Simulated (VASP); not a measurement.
VASP input:

POSCAR:
```
MnAs
1
    1.8600000000    -3.2216140000     0.0000000000
    1.8600000000     3.2216140000     0.0000000000
    0.0000000000     0.0000000000     5.7000000000
Mn As
2 2
Direct
  0.0000000000   0.0000000000   0.5000000000
  0.0000000000   0.0000000000   0.0000000000
  0.3333330000   0.6666670000   0.2500000000
  0.6666670000   0.3333330000   0.7500000000
```

File KPOINTS:
```
Automatic mesh
0
Monkhorst-Pack
7 6 2
0 0 0
```

### INCAR
```
SYSTEM = MnAs
PREC = Accurate
ENCUT = 400
EDIFF = 1E-6
NELM = 100
ALGO = Normal
LREAL = .FALSE.
LASPH = .TRUE.
ISMEAR = 1
SIGMA = 0.1
GGA = PE
LMAXMIX = 4
ISPIN = 2
MAGMOM = 3.6 3.6 0.0 0.0
LORBIT = 10
LWAVE = .FALSE.
LCHARG = .FALSE.
ISIF = 2
```

POTCAR, in this order: Mn_pv As (PBE.64 set). Program: vasp_std.

Output of the run:

File standard output:
```
 POSCAR found type information on POSCAR MnAs
 POSCAR found :  2 types and       4 ions
 Reading from existing POTCAR
 Reading from existing POTCAR
 LDA part: xc-table for (Slater+PW92), standard interpolation

 -----------------------------------------------------------------------------
|                                                                             |
|           W    W    AA    RRRRR   N    N  II  N    N   GGGG   !!!           |
|           W    W   A  A   R    R  NN   N  II  NN   N  G    G  !!!           |
|           W    W  A    A  R    R  N N  N  II  N N  N  G       !!!           |
|           W WW W  AAAAAA  RRRRR   N  N N  II  N  N N  G  GGG   !            |
|           WW  WW  A    A  R   R   N   NN  II  N   NN  G    G                |
|           W    W  A    A  R    R  N    N  II  N    N   GGGG   !!!           |
|                                                                             |
|     Your reciprocal lattice and k-lattice belong to different lattice       |
|     classes:                                                                |
|                                                                             |
|        The reciprocal lattice is hexagonal,                                 |
|        whereas your k-lattice is simple monoclinic.                         |
|                                                                             |
|     Results are often still useful ...                                      |
|                                                                             |
 -----------------------------------------------------------------------------

 POSCAR, INCAR and KPOINTS ok, starting setup
 WAVECAR not read
 entering main loop
       N       E                     dE             d eps       ncg     rms          rms(c)
DAV:   1     0.294398232940E+03    0.29440E+03   -0.17430E+04  2424   0.122E+03
DAV:   2    -0.131485712230E+02   -0.30755E+03   -0.29495E+03  2228   0.368E+02
DAV:   3    -0.305021889406E+02   -0.17354E+02   -0.16846E+02  2552   0.935E+01
DAV:   4    -0.308958312488E+02   -0.39364E+00   -0.39187E+00  2380   0.131E+01
DAV:   5    -0.309007312479E+02   -0.49000E-02   -0.48992E-02  2432   0.176E+00    0.172E+01
DAV:   6    -0.318710863124E+02   -0.97036E+00   -0.36347E+01  2266   0.615E+01    0.218E+01
DAV:   7    -0.281077408509E+02    0.37633E+01   -0.14934E+01  2258   0.436E+01    0.510E+00
DAV:   8    -0.282153863599E+02   -0.10765E+00   -0.10231E+00  2278   0.529E+00    0.266E+00
DAV:   9    -0.282050251764E+02    0.10361E-01   -0.14543E-01  2322   0.325E+00    0.116E+00
DAV:  10    -0.282076551978E+02   -0.26300E-02   -0.17974E-02  2316   0.103E+00    0.584E-01
DAV:  11    -0.282087832844E+02   -0.11281E-02   -0.36055E-03  2422   0.497E-01    0.209E-01
DAV:  12    -0.282088589182E+02   -0.75634E-04   -0.68125E-04  2610   0.208E-01    0.714E-02
DAV:  13    -0.282088775054E+02   -0.18587E-04   -0.54496E-05  2294   0.475E-02    0.295E-02
DAV:  14    -0.282088776785E+02   -0.17313E-06   -0.17076E-05  2444   0.344E-02    0.142E-02
DAV:  15    -0.282088775520E+02    0.12654E-06   -0.57969E-06  1936   0.203E-02
   1 F= -.28208878E+02 E0= -.28208179E+02  d E =-.209420E-02  mag=     5.9527
```

**OUTCAR**
```
------------------------ aborting loop because EDIFF is reached ----------------------------------------
  FORCE on cell =-STRESS in cart. coord.  units (eV):
  Direction    XX          YY          ZZ          XY          YZ          ZX
  --------------------------------------------------------------------------------------
  Total       -2.1675167     -2.1675160     -3.6523459      0.0000000      0.0000000      0.0000000
  in kB      -50.8372121    -50.8371962    -85.6625870      0.0000000      0.0000000      0.0000000
  external PRESSURE =     -62.4456651 kB  Pullay stress =       0.0000000 kB
  volume of cell :       68.31
      direct lattice vectors                 reciprocal lattice vectors
     1.860000000 -3.221614000  0.000000000     0.268817204 -0.155201709  0.000000000
     1.860000000  3.221614000  0.000000000     0.268817204  0.155201709  0.000000000
     0.000000000  0.000000000  5.700000000     0.000000000  0.000000000  0.175438596
 POSITION                                       TOTAL-FORCE (eV/Angst)
 -----------------------------------------------------------------------------------
      0.00000      0.00000      2.85000        -0.000000     -0.000000      0.000000
      0.00000      0.00000      0.00000        -0.000000     -0.000000      0.000000
      1.86000      1.07387      1.42500        -0.000000     -0.000000     -0.000000
      1.86000     -1.07387      4.27500         0.000000      0.000000      0.000000
 -----------------------------------------------------------------------------------
    total drift:                               -0.000000     -0.000000     -0.000000
  FREE ENERGIE OF THE ION-ELECTRON SYSTEM (eV)
  ---------------------------------------------------
  free  energy   TOTEN  =       -28.2088775520 eV

  energy  without entropy=      -28.2067833476  energy(sigma->0) =      -28.20817948

 total charge

# of ion       s       p       d       tot
------------------------------------------
    1        0.276   6.233   5.065  11.574
    2        0.276   6.233   5.065  11.574
    3        1.225   1.498   0.050   2.773
    4        1.225   1.498   0.050   2.773
--------------------------------------------------
tot          3.001  15.464  10.230  28.694

 magnetization (x)

# of ion       s       p       d       tot
------------------------------------------
    1        0.034   0.020   3.043   3.098
    2        0.034   0.020   3.043   3.098
    3        0.006  -0.162   0.006  -0.150
    4        0.006  -0.162   0.006  -0.150
--------------------------------------------------
tot          0.079  -0.284   6.099   5.894
```
(Selected blocks of OUTCAR.)

### Question
Read input and log: which fault does this run have?
(A) IBRION is misspelt, so VASP ignores the line and takes its default
(B) the mesh has unequal divisions along equivalent axes and breaks the lattice's symmetry
(C) the lattice was typed in bohr, and VASP reads ångström
(D) ISPIN is misspelt, so the run is not spin-polarised

### Answer
B, the mesh has unequal divisions along equivalent axes and breaks the lattice's symmetry. The run ends without an error. Against the sound run, the energy per atom (σ→0) increases by 0.003 eV/atom; the pressure drops by 2.18 GPa; the cell moment falls by 0.40 μB. These shifts don't come from the broken symmetry alone: the faulty mesh is also coarser along c (2 divisions against 4) and misses Γ.

To mend it, correct KPOINTS.
KPOINTS:
```
Automatic mesh
0
Gamma
7 7 4
0 0 0
```
The mended run (PBE GGA, plane waves, VASP's PBE PAW potentials (set 64)) converges, and its OSZICAR ends with
```
   1 F= -.28219836E+02 E0= -.28220786E+02  d E =0.285050E-02  mag=     6.3512
```

The compound is MnAs in the NiAs type structure. The cell was not relaxed at this level.
